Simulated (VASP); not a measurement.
Given:

```xyz
2
Lattice="0.0000 2.9520 2.9520 2.9520 0.0000 2.9520 2.9520 2.9520 0.0000" Properties=species:S:1:pos:R:3 pbc="T T T"
In    -0.0031    -0.0054    -0.0062
P      1.4791     1.4814     1.4822
```

Method: PBE GGA, VASP's PBE PAW potentials (set 64) (plane waves; VASP). Numerical set-up: 300 eV cut-off, 8×8×8 Γ-centred mesh, Fermi-Dirac smearing of 0.050 eV, potentials In_d P.

At this cut-off the stress carries a Pulay error, which pulls relaxed volumes low.

Q: Give the stress tensor in GPa (positive for a compressed cell).

A: 
```
 1.41  -0.30  -0.26
-0.30   1.41  -0.14
-0.26  -0.14   1.41
```
The pressure is its mean diagonal, 1.41 GPa.

The structure comes from a computed database's InP entry; how it stands against other phases isn't given here. The cell was not relaxed at this level, atoms are displaced from their ideal sites.
